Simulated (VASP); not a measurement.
Data:

```
Y
1.0
    1.80045    -3.11848     0.00000
    1.80045     3.11848     0.00000
    0.00000     0.00000     5.54419
Y
2
Direct
  0.33333   0.66667   0.25000
  0.66667   0.33333   0.75000
```

The numbers are results of PBEsol GGA, VASP's PBE PAW potentials (set 64) (plane waves; VASP), not measurements. Numerical set-up: 480 eV cut-off, 18×18×8 Γ-centred mesh, first-order Methfessel-Paxton smearing of 0.10 eV, potentials Y_sv.

Each row applies one change to this cell, which was relaxed at other settings and keeps the small stress of the first row; at a fixed cut-off the stress holds a Pulay part, so it need not integrate to ΔE exactly. Stress is in GPa, positive when the cell is compressed.

| change | ΔE (meV/atom) | σxx | σyy | σzz | largest shear component, with its sign (GPa) | largest force (eV/Å) |
|---|---|---|---|---|---|---|
| none | 0.0 | -0.05 | -0.05 | 0.36 | 0.00 | 0.000 |
| biaxial strain of +0.5 % in the xy plane | 0.6 | -0.57 | -0.57 | 0.14 | 0.00 | 0.000 |
| biaxial strain of -0.5 % in the xy plane | 0.5 | 0.49 | 0.49 | 0.58 | 0.00 | 0.000 |
| biaxial strain of +1.0 % in the xy plane | 2.2 | -1.07 | -1.07 | -0.06 | 0.00 | 0.000 |
| biaxial strain of -1.0 % in the xy plane | 2.0 | 1.03 | 1.03 | 0.81 | 0.00 | 0.000 |
| biaxial strain of +1.5 % in the xy plane | 4.8 | -1.57 | -1.57 | -0.26 | 0.00 | 0.000 |
| biaxial strain of -1.5 % in the xy plane | … | … | … | … | … | … |
| biaxial strain of +2.0 % in the xy plane | 8.3 | -2.05 | -2.05 | -0.44 | 0.00 | 0.000 |
| biaxial strain of -2.0 % in the xy plane | 8.1 | 2.13 | 2.13 | 1.33 | 0.00 | 0.000 |
| biaxial strain of +2.5 % in the xy plane | 12.9 | -2.51 | -2.51 | -0.63 | 0.00 | 0.000 |
| biaxial strain of -2.5 % in the xy plane | 12.8 | 2.70 | 2.70 | 1.62 | 0.00 | 0.000 |
| biaxial strain of +3.0 % in the xy plane | 18.3 | -2.95 | -2.95 | -0.81 | 0.00 | 0.000 |
| biaxial strain of -3.0 % in the xy plane | … | … | … | … | … | … |

### Question
Fill in the missing entries.

### Answer

- biaxial strain of -1.5 % in the xy plane, ΔE (meV/atom): 4.5
- biaxial strain of -1.5 % in the xy plane, σxx: 1.58
- biaxial strain of -1.5 % in the xy plane, σyy: 1.58
- biaxial strain of -1.5 % in the xy plane, σzz: 1.06
- biaxial strain of -1.5 % in the xy plane, largest shear component, with its sign (GPa): 0.00
- biaxial strain of -1.5 % in the xy plane, largest force (eV/Å): 0.000
- biaxial strain of -3.0 % in the xy plane, ΔE (meV/atom): 18.5
- biaxial strain of -3.0 % in the xy plane, σxx: 3.27
- biaxial strain of -3.0 % in the xy plane, σyy: 3.27
- biaxial strain of -3.0 % in the xy plane, σzz: 1.95
- biaxial strain of -3.0 % in the xy plane, largest shear component, with its sign (GPa): 0.00
- biaxial strain of -3.0 % in the xy plane, largest force (eV/Å): 0.000

Failed runs are left out, and for metals the shear rows, which the mesh's noise covers.

The compound is Y in the hcp structure.
